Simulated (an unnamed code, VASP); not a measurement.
**BeH2: VASP beside the unnamed code**

Wanted: the spread between two codes on one cell, functional and k mesh. The cell is generated by rule, not measured, and may not be a known phase. Of the first pair: The two relaxations start from unlike cells of this crystal (the structure described is the unnamed code's start), so only their ends are compared.

Method: plane waves, with VASP 6.6.1 beside it; PBEsol, in the unnamed code.

The structure was built from a prototype and need not be the compound's stable phase.

### 1. Starting point

The structure is tetragonal, space group P4_2/nmc (No. 137). Conventional cell: a = 2.785 Å, b = 2.785 Å, c = 3.939 Å, α = 90.00°, β = 90.00°, γ = 90.00°. Nearest to Be lie 4 H at 1.49 Å. H has 2 Be at 1.49 Å nearest. Farther neighbours are not listed.

### 2. The unnamed code: relaxation of cell and atoms, PBEsol, pair 1

The unnamed code runs on its default PAW (the set named soft_2) files.

The relaxed volume is the usual yardstick between codes: in a stiff, nearly cubic crystal its relative difference is about their pressure difference at one cell divided by the bulk modulus.

Contents of input.yaml:

```yaml
crystal:
  lattice:
    - [0.0, -1.9694231691, -1.9694231691]
    - [0.0, 1.9694231691, -1.9694231691]
    - [3.9388463383, 0.0, 0.0]
  atoms:
    - { symbol: Be, position: [0.0, 0.0, 0.0] }
    - { symbol: Be, position: [0.5, 0.5, 0.5] }
    - { symbol: H, position: [0.0, 0.5, 0.6357533497] }
    - { symbol: H, position: [0.5, 0.0, 0.3642466503] }
    - { symbol: H, position: [1.0, 0.5, 0.1357533497] }
    - { symbol: H, position: [0.5, 0.0, 0.8642466503] }
kpoints:
  mp_grid: { grid: [12, 12, 8] }
hamiltonian:
  xc: pbesol
scf:
  occupations: { method: methfessel_paxton, width: 0.15 }
output:
  forces: true
  stress: true
  eigenvalues: true
relax:
  adjacent_minimum: "off"
  f_tol: 0.002
  max_steps: 120
  cell: { stress_tol: 0.03 }
```

Command:

```bash
> dft run input.yaml --threads 4 --pin off --max-ram 7168MiB --backend cpu --events-out ev --progress --plain --runs-dir out
```

Numbers of over 12 decimals in the logs are rounded to 6 here.

The log of the run:

```text
Engine: dft, aarch64-unknown-linux-gnu
Pseudopotentials: kind: paw
Pseudopotential: Be, paw, valence charge 2, recommended cutoff 420 eV (normal), Be.paw
Pseudopotential: H, paw, valence charge 1, recommended cutoff 420 eV (normal), H.paw
Functional definition: PBEsol
  exchange = pbesol_x
  correlation = pbesol_c
Crystal: 6 atoms, lattice volume = 30.555 Å³
Basis set: ecut = 420 eV, 609 PW (Γ), exchange–correlation on 40×40×54 points (8 copies of the dense FFT grid, shifted against one another)
Bands: 10, of which v1, the nominal top of the filled ones, is band 4 counted from 1 (3 counted from 0)
Symmetry: 16 space group operations
Space group: P42/nmc (ITA 137), of the structure as read, at distance tolerance 3.1e-5 Å
k-points: 140 of 1152
Non-local potential: Be, projectors of the file, l = 0: 2, l = 1: 2, l = 2: 1
Non-local potential: H, projectors of the file, l = 0: 2, l = 1: 1
PAW form: soft (Blöchl's): semilocal exchange-correlation on the pseudo side does not see the compensation charge
PAW frozen core: Be, regenerated for the run's functional, and the local potential with it (the file was generated under x = pbe(κ = 0.804, μ = 0.219515), c = pbe(β = 0.066725))
PAW one-centre angular grid: Be, 110 points (default); XC on 64 Gauss nodes
PAW one-centre angular grid: H, 110 points (default); XC on 64 Gauss nodes
Initial density: superposition of atomic densities (neutral atoms: chi_scale 0, normalization atom), corrected by the library's trained network
Initial wavefunctions: pseudopotential atomic-orbital guess
Functional: x = pbesol(κ = 0.804, μ = 0.123457), c = pbesol(β = 0.046)
SCF iter   1: F=—  HF=-241.605626 eV  |F-HF|=—  |Δ(HF+E_count)|=         —  Δρ=7.27e-3  dr2=1.07e-2  ethr=1.77e-3  ⟨swp⟩=5.2  Hψ=9721  notcnv=0
preconditioner: auto → none  [insulator: Δε(μ)=0.105 eV  Ē_g=12.725 eV  σ=0.150 eV  W_gap=0.56  n_scr=2 (ndim 8)  ℏωp=19.0 eV  f_vac=0.000  D(μ)=0.10/eV (n_scr^D=0)  ε∞_Penn≈3.2]
SCF iter   2: F=—  HF=-241.602729 eV  |F-HF|=—  |Δ(HF+E_count)|=   2.90e-3  S|Δr|=    0.00e0  Δρ=2.67e-3  dr2=1.42e-3  ethr=1.33e-4  ⟨swp⟩=1.0  Hψ=2520  notcnv=0
SCF iter   3: F=—  HF=-241.602409 eV  |F-HF|=—  |Δ(HF+E_count)|=   3.20e-4  S|Δr|=    0.00e0  Δρ=2.22e-4  dr2=5.12e-6  ethr=1.78e-5  ⟨swp⟩=2.0  Hψ=1736  notcnv=0
SCF iter   4: F=—  HF=-241.602365 eV  |F-HF|=—  |Δ(HF+E_count)|=   4.36e-5  S|Δr|=    0.00e0  Δρ=2.45e-5  dr2=7.79e-8  ethr=1.25e-9  ⟨swp⟩=5.7  Hψ=7013  notcnv=0
SCF iter   5: F=-241.602365 eV  HF=-241.602365 eV  |F-HF|=3.24e-11  |Δ(HF+E_count)|=   2.96e-8  S|Δr|=    0.00e0  Δρ=1.10e-6  dr2=2.52e-10  ethr=9.74e-10  ⟨swp⟩=1.9  Hψ=4130  notcnv=0
SCF 1 converged in 5 iterations: F = -241.602365 eV  dr2 = 2.52e-10
  greatest PAW one-centre occupation: 0.372 electrons in one spin orbital (limit 2), on the H atom at site 5 (counted from 0), in its partial waves of l = 0
relax step   1: F+E_penalty+E_count = -241.60236530 eV  Δ(F+E_penalty+E_count) = +0.000e0 eV  max|allowed force component| = 1.569e-1 eV/Å  Δτ_max = 0.0000 Å  P = +8.972 GPa  Ω = 30.555 Å³  (5 SCF iters, dr2 threshold 1.00e-7 eV, accepted)
[...]
relax step   2: F+E_penalty+E_count = -241.89823947 eV  Δ(F+E_penalty+E_count) = -2.959e-1 eV  max|allowed force component| = 8.738e-2 eV/Å  Δτ_max = 0.0085 Å  P = +6.115 GPa  Ω = 31.533 Å³  energy of the carried Pulay correction = -1.579e-3 eV  (4 SCF iters, dr2 threshold 6.00e-7 eV, accepted)
[...]
relax step  32: F+E_penalty+E_count = -242.99667998 eV  Δ(F+E_penalty+E_count) = +1.820e-4 eV  max|allowed force component| = 7.606e-4 eV/Å  Δτ_max = 0.0020 Å  P = -0.011 GPa  Ω = 46.909 Å³  energy of the carried Pulay correction = -2.286e-4 eV  (5 SCF iters, dr2 threshold 7.29e-9 eV, accepted)
[...]
relax step  33: F+E_penalty+E_count = -242.99664872 eV  Δ(F+E_penalty+E_count) = +3.126e-5 eV  max|allowed force component| = 1.725e-4 eV/Å  Δτ_max = 0.0004 Å  P = -0.002 GPa  Ω = 46.942 Å³  energy of the carried Pulay correction = -2.614e-4 eV  (5 SCF iters, accepted)
[...]
relax step  34: F+E_penalty+E_count = -242.99690255 eV  Δ(F+E_penalty+E_count) = -2.538e-4 eV  max|allowed force component| = 1.711e-4 eV/Å  Δτ_max = 0.0000 Å  P = -0.002 GPa  Ω = 46.942 Å³  stress off target by 5.25e-3 GPa  SCF on the basis re-selected at this cell (its energy is not comparable with the rows above)  (5 SCF iters)
basis re-selected at this cell: Δ(F+E_penalty+E_count) = -2.538e-4 eV, ΔP = -0.000 GPa vs the last step (what re-selecting the basis moved, of the pressure what is left beyond the Pulay correction that the steps carried, after the strain that the cell walked since its last selection, with what the two solves' SCF thresholds leave and, on support functions, any second-order correction that the steps lacked; it is no m [...]
SCF converged after 5 iterations
Stability not checked: this state was not tested for a lower state beside it, because cold or Methfessel-Paxton smearing, or corrected tetrahedra, fill the levels in a way that the test cannot read (fill_not_monotonic; see scf.lower_state_search)
Free energy (F): -242.996903 eV
Harris-Foulkes:  -242.996903 eV  (|F-HF|=1.71e-13)
Internal energy: -242.996903 eV  (E = F + TS)
E sigma→0 (E₀):  -242.996903 eV
Fermi energy:    0.788827 eV
Step filling:    the computed levels leave a gap of 3.6598 eV = 24.4 smearing widths at the electron count; against every level under it full and every level over it empty, smearing changes F+E_penalty+E_count by +7.93e-66 meV and its σ→0 estimate by -5.85e-64 meV
--- Per-component energies (eV) ---
  E_band       = -29.529807
  E_kinetic    = 93.857114
  E_local      = -98.003495  (includes V_loc(G=0)·N_el)
  E_nonlocal   = 15.417220
  E_hartree    = 25.166175
  E_xc         = -73.202160
  E_vxc        = -85.831748  (∫ρ·V_xc dr)
  E_paw        = -116.475765  (= ΣΔE_a)
  E_vpaw       = -5.295901  (= ΣTr[D̂ρ^β])
  E_aug_tail   = -0.005347  (compensation charges beyond the density's cutoff)
  E_ewald      = -89.769707
  E_core_change = 0.019063  (= ΣΔE_core)
  E_smearing   = 0.000000  (= −TS)
  E_closure    = -0.000000  (closes the sum)
  Σ components = -242.996903   (vs F -242.996903, Δ=0.00e0)
--- Forces (eV/Å), atoms counted from 1 ---
  atom   1  Be    -0.00000000    -0.00000000     0.00000000
  atom   2  Be     0.00000000     0.00000000    -0.00000000
  atom   3  H     -0.00017114    -0.00000000     0.00000000
  atom   4  H      0.00017114    -0.00000000     0.00000000
  atom   5  H     -0.00017114     0.00000000    -0.00000000
  atom   6  H      0.00017114     0.00000000    -0.00000000
  max |Σ_I F_I| component: 1.12e-16 eV/Å
--- Stress (GPa, compression-positive) ---
        0.003056      -0.000000      -0.000000
       -0.000000      -0.005253       0.000000
       -0.000000       0.000000      -0.005253
  P = ⅓ Tr σ = -0.0025 GPa (-0.025 kbar)
--- Band table (eV; the first three rows and the last of 140) ---
  k-point 0: bands = ["-8.3768", "-7.7157", "-4.7864", "-3.0057", "5.3344", "10.0762", "12.7997", "12.7997", "12.8941", "12.9347"]
  k-point 1: bands = ["-8.3577", "-7.7506", "-4.7168", "-3.0791", "5.4666", "9.7024", "12.8045", "12.8045", "12.9295", "12.9295"]
  k-point 2: bands = ["-8.3016", "-7.8434", "-4.5231", "-3.2822", "5.8468", "8.9084", "12.8186", "12.8186", "12.9146", "12.9146"]
  k-point 139: bands = ["-1.2993", "-1.2993", "-1.2993", "-1.2993", "7.8174", "7.8174", "8.1760", "8.1760", "8.8175", "8.8175"]
--- Relaxed structure (30 steps of the walk, 30 accepted, 4 SCFs on fresh bases) ---
  F+E_penalty+E_count = -242.99690255 eV   max|allowed force component| = 1.711e-4 eV/Å   (the final SCF, on the basis selected at the relaxed cell)
  cell:  # Å, volume = 46.9415 Å³
    - [5.1833991583707606e-17, -1.688068, -1.688068]
    - [5.1833991583707976e-17, 1.688068, -1.688068]
    - [8.236590, 0, -1.0366798317004749e-16]
  atoms:
    - { symbol: Be, position: [0, 0, 2.362638155412166e-19] }
    - { symbol: Be, position: [0.5, 0.5, 0.5] }
    - { symbol: H, position: [5.551115123125783e-17, 0.5, 0.603879] }
    - { symbol: H, position: [0.5, 0.0, 0.396121] }
    - { symbol: H, position: [1.0, 0.5, 0.103879] }
    - { symbol: H, position: [0.5, 5.551115123125783e-17, 0.896121] }
```

It took 27 s on 4 threads of Arm Neoverse V2, shared host.

In the SCF lines HF is the Harris–Foulkes energy and dr2 the Hartree energy of the density residual, in eV; the loop may stop once dr2 is under the threshold and the program's other checks hold. Hψ counts applications of the Hamiltonian.

### 3. VASP: relaxation of cell and atoms, PBEsol, pair 1

Its own start cell and the same functional, mesh and smearing now go to VASP, with its own data sets.

Lines of VASP's logs that name or quote its potential files are left out.

Contents of INCAR:

```
SYSTEM = BeH2
PREC = Accurate
ENCUT = 600
EDIFF = 1E-07
NELM = 120
ISMEAR = 1
SIGMA = 0.15
LREAL = .FALSE.
ALGO = Normal
GGA = PS
NBANDS = 10
LORBIT = 11
LWAVE = .FALSE.
LCHARG = .FALSE.
ISIF = 3
IBRION = 2
NSW = 80
EDIFFG = -0.005
LASPH = .TRUE.
GGA_COMPAT = .FALSE.
NELMIN = 4
EFERMI = MIDGAP
KPAR = 2
```

Contents of POSCAR:

```
BeH2
1.0
    0.0000000000     -1.7023851339     -1.7023851339
    0.0000000000      1.7023851339     -1.7023851339
    6.8846467271      0.0000000000      0.0000000000
Be H
2 4
Direct
    0.0000000000      0.0000000000      0.0000000000
    0.5000000000      0.5000000000      0.5000000000
    0.0000000000      0.5000000000      0.6219746473
    0.5000000000      0.0000000000      0.3780253526
    0.0000000000      0.5000000000      0.1219746473
    0.5000000000      0.0000000000      0.8780253526
```

Contents of KPOINTS:

```
Automatic mesh
0
Gamma
12 12 8
0 0 0
```

The projector-augmented-wave data sets are Be and H (PBE family, release 64).

Command:

```bash
> mpirun -np 2 vasp_std
```

The log of the run:

```text
[banner, memory and clock lines left out]
running    2 mpi-ranks, on    1 nodes
 distrk:  each k-point on    1 cores,    2 groups
 distr:  one band on    1 cores,    1 groups

 POSCAR found type information on POSCAR BeH
 POSCAR found :  2 types and       6 ions
|                                                                             |
|               ----> ADVICE to this user running VASP <----                  |
|                                                                             |
|     You enforced a specific xc type in the INCAR file but a different       |
|     [... a line on the potential file left out ...]
|     I HOPE YOU KNOW WHAT YOU ARE DOING!                                     |
|                                                                             |

 LDA part: xc-table for (Slater+PW92), standard interpolation
 POSCAR, INCAR and KPOINTS ok, starting setup
 FFT: planning ... GRIDC
 FFT: planning ... GRID_SOFT
 FFT: planning ... GRID
 WAVECAR not read
 entering main loop
       N       E                     dE             d eps       ncg     rms          rms(c)
DAV:   1    -0.835595833443E+00   -0.83560E+00   -0.38201E+03  2800   0.734E+02
DAV:   2    -0.210409141530E+02   -0.20205E+02   -0.18864E+02  3676   0.108E+02
DAV:   3    -0.217338978011E+02   -0.69298E+00   -0.69190E+00  3860   0.197E+01
DAV:   4    -0.217354231915E+02   -0.15254E-02   -0.15252E-02  3676   0.861E-01
DAV:   5    -0.217354257918E+02   -0.26004E-05   -0.26003E-05  3630   0.383E-02    0.592E+00
DAV:   6    -0.210791426983E+02    0.65628E+00   -0.31889E-01  3080   0.288E+00    0.331E+00
DAV:   7    -0.207953227365E+02    0.28382E+00   -0.54934E-01  3046   0.411E+00    0.314E-01
DAV:   8    -0.207981601851E+02   -0.28374E-02   -0.91424E-03  3328   0.729E-01    0.704E-02
DAV:   9    -0.207980369485E+02    0.12324E-03   -0.19999E-04  3814   0.818E-02    0.987E-03
DAV:  10    -0.207980417823E+02   -0.48337E-05   -0.12627E-05  3446   0.298E-02    0.448E-03
DAV:  11    -0.207980414993E+02    0.28294E-06   -0.85583E-07  3318   0.472E-03    0.399E-04
DAV:  12    -0.207980414687E+02    0.30653E-07   -0.35703E-08  1922   0.119E-03
   1 F= -.20798041E+02 E0= -.20798041E+02  d E =-.207980E+02
[... from here on, the cycles between the ionic steps are left out ...]
   2 F= -.20805942E+02 E0= -.20805942E+02  d E =-.790087E-02
   3 F= -.20821531E+02 E0= -.20821531E+02  d E =-.234896E-01
   4 F= -.20818255E+02 E0= -.20818255E+02  d E =-.202139E-01
   5 F= -.20825712E+02 E0= -.20825712E+02  d E =-.276706E-01
   6 F= -.20831988E+02 E0= -.20831988E+02  d E =-.627583E-02
   7 F= -.20847208E+02 E0= -.20847208E+02  d E =-.214962E-01
   8 F= -.20861192E+02 E0= -.20861192E+02  d E =-.354804E-01
   9 F= -.20861367E+02 E0= -.20861367E+02  d E =-.356553E-01
  10 F= -.20864334E+02 E0= -.20864334E+02  d E =-.296639E-02
  11 F= -.20869112E+02 E0= -.20869112E+02  d E =-.774489E-02
  12 F= -.20869421E+02 E0= -.20869421E+02  d E =-.805358E-02
  13 F= -.20869830E+02 E0= -.20869830E+02  d E =-.408673E-03
 trial-energy change:   -0.000409  1 .order   -0.000405   -0.000971    0.000161
 step:   1.9803(harm=  1.9751)  dis= 0.00663  next Energy=   -20.869841 (dE=-0.420E-03)
 bond charge predicted
       N       E                     dE             d eps       ncg     rms          rms(c)
DAV:   1    -0.208698465205E+02   -0.16995E-04   -0.19192E-03  2862   0.323E-01    0.123E-02
DAV:   2    -0.208698429678E+02    0.35527E-05   -0.33156E-05  3074   0.388E-02    0.698E-03
DAV:   3    -0.208698405766E+02    0.23912E-05   -0.97646E-06  3106   0.136E-02    0.874E-04
DAV:   4    -0.208698405941E+02   -0.17467E-07   -0.25497E-07  3158   0.351E-03
  14 F= -.20869841E+02 E0= -.20869841E+02  d E =-.419715E-03
 curvature:  -2.34 expect dE=-0.104E-04 dE for cont linesearch -0.344E-10
 trial: gam= 0.06079 g(F)=  0.321E-06 g(S)=  0.413E-05 ort =-0.121E-06 (trialstep = 0.224E+01)
 search vector abs. value=  0.814E-05
 reached required accuracy - stopping structural energy minimisation
```

Parts of OUTCAR (step 3):

```text
ion  position               nearest neighbor table
   1  0.000  0.000  0.000-   5 1.47   5 1.47   6 1.47   6 1.47
   2  0.500  0.500  0.500-   3 1.47   3 1.47   4 1.47   4 1.47
   3  0.000  0.500  0.622-   2 1.47   2 1.47
   4  0.500  0.000  0.378-   2 1.47   2 1.47
   5  0.000  0.500  0.122-   1 1.47   1 1.47
   6  0.500  0.000  0.878-   1 1.47   1 1.47

  LATTYP: Found a simple tetragonal cell.
 ALAT       =     2.4075361447
 C/A-ratio  =     2.8596234130

 Subroutine GETGRP returns: Found 16 space group operations
 (whereof  8 operations were pure point group operations)

The static configuration has the point symmetry D_2d.
 The point group associated with its full space group is D_4h.

 Found    140 irreducible k-points:

   k-points           NKPTS =    140   k-points in BZ     NKDIM =    140   number of bands    NBANDS=     10

   dimension x,y,z NGX =    20 NGY =   20 NGZ =   56
   dimension x,y,z NGXF=    40 NGYF=   40 NGZF=  112

   ENCUT  =  600.0 eV  44.10 Ry    6.64 a.u.   4.81  4.81 13.75*2*pi/ulx,y,z

   NELECT =       8.0000    total number of electrons

 k-points in reciprocal lattice and weights: Automatic mesh
   0.00000000  0.00000000  0.00000000       0.001
   0.08333333  0.00000000  0.00000000       0.003
   0.16666667  0.00000000  0.00000000       0.003
   0.25000000  0.00000000  0.00000000       0.003
   0.33333333  0.00000000  0.00000000       0.003
   0.41666667  0.00000000  0.00000000       0.003
   0.50000000  0.00000000  0.00000000       0.002
   0.08333333  0.08333333  0.00000000       0.003
   0.16666667  0.08333333  0.00000000       0.007
[...]
0.50000000  0.41666667  0.50000000       0.003
   0.50000000  0.50000000  0.50000000       0.001

 average (electrostatic) potential at core
       1 -38.6925       2 -38.6925       3 -34.8635       4 -34.8635       5 -34.8635
       6 -34.8635

 E-fermi :   0.3550

 k-point     1 :       0.0000    0.0000    0.0000
  band No.  band energies     occupation
      1      -8.8651      2.00000
      2      -8.0507      2.00000
      3      -5.3365      2.00000
      4      -3.2338      2.00000
      5       5.1233      0.00000
      6      10.2324      0.00000
      7      12.3463      0.00000
      8      12.3463      0.00000
      9      12.5221      0.00000
    ...

 k-point     2 :       0.0833    0.0000    0.0000
  band No.  band energies     occupation
      1      -8.7238      2.00000
      2      -7.9178      2.00000
      3      -5.1874      2.00000
      4      -3.1130      2.00000
      5       5.2505      0.00000
      6       9.3266      0.00000
      7      10.0088      0.00000
      8      11.9800      0.00000
      9      12.6547      0.00000
    ...

 k-point     3 :       0.1667    0.0000    0.0000
  band No.  band energies     occupation
      1      -8.3027      2.00000
      2      -7.5229      2.00000
      3      -4.7544      2.00000
      4      -2.7817      2.00000
      5       5.4941      0.00000
      6       7.3890      0.00000
      7       7.3913      0.00000
      8      12.0504      0.00000
      9      12.8750      0.00000
    ...

  Total        0.0218088     -0.0043939     -0.0043939     -0.0000000      0.0000000     -0.0000000
  in kB        0.7665697     -0.1544422     -0.1544422     -0.0000000      0.0000000     -0.0000000
  external PRESSURE =       0.1525618 kB  Pullay stress =       0.0000000 kB

  energy-cutoff  :      600.00
  volume of cell :       45.58
      direct lattice vectors                 reciprocal lattice vectors
     0.000000000 -1.689330437 -1.689330437    -0.000000000 -0.295975251 -0.295975251
     0.000000000  1.689330437 -1.689330437     0.000000000  0.295975251 -0.295975251
     7.986038575 -0.000000000  0.000000000     0.125218529 -0.000000000  0.000000000

 POSITION                                       TOTAL-FORCE (eV/Angst)
 -----------------------------------------------------------------------------------
      0.00000     -0.00000     -0.00000         0.000000     -0.000000     -0.000000
      3.99302     -0.00000     -1.68933         0.000000      0.000000      0.000000
      4.84915      0.84467     -0.84467         0.001290     -0.000000     -0.000000
      3.13689     -0.84467     -0.84467        -0.001290      0.000000      0.000000
      0.85613      0.84467     -0.84467         0.001290     -0.000000     -0.000000
      7.12991     -0.84467     -0.84467        -0.001290      0.000000      0.000000
 -----------------------------------------------------------------------------------
    total drift:                                0.000000      0.000000     -0.000000

  FREE ENERGIE OF THE ION-ELECTRON SYSTEM (eV)
  ---------------------------------------------------
  free  energy   TOTEN  =       -20.8698405941 eV

  energy  without entropy=      -20.8698405941  energy(sigma->0) =      -20.86984059

 reached required accuracy - stopping structural energy minimisation

 total charge
# of ion       s       p       d       tot
------------------------------------------
    1        0.421   0.708   0.000   1.129
    2        0.421   0.708   0.000   1.129
    3        0.586   0.007   0.000   0.593
    4        0.586   0.007   0.000   0.593
    5        0.586   0.007   0.000   0.593
    6        0.586   0.007   0.000   0.593
--------------------------------------------------
tot          3.186   1.445   0.000   4.630

[... 3 further parts left out ...]
```

After so large a change of volume the plane waves of the start cell no longer fit, so the final stress carries a basis-set error. Methfessel-Paxton smearing is not meant for a cell with a gap. The run keeps the 16 symmetry operations of its start, so it cannot find a distortion of lower symmetry.

### 4. Differences

Known differences besides the potentials themselves: the cutoff is 420 eV in the unnamed code and 600 eV in VASP; the unnamed code makes its cores anew for this functional, VASP keeps those of its PBE data sets; the unnamed code adds a Pulay correction to the stress that steers its cell, VASP none. Total energies have different zeros and are not compared.

The two programs side by side:

```
                                         quantity  unnamed  VASP  difference
                                      volume (Å³)   46.94  45.58     +2.98 %
edge a after relaxation, in the typed setting (Å)   2.387  2.389     -0.08 %
edge c after relaxation, in the typed setting (Å)   8.237  7.986     +3.14 %
```

(Continued in part 2 of 2.)

[Lines on the potential files, build, host, timing and source positions are cut from VASP's logs without a mark.]

[Logs are printed without paths, hosts, clocks, repeated set-up lines and the standing remarks that a program may print on its own settings, such as how far it seeks lower states.]

[Hosts, paths, dates, database ids (printed as entryN), source tags and the programs' standing remarks are cut or masked in the printed files.]

[VASP runs that did not converge can be left out without a line of their own.]
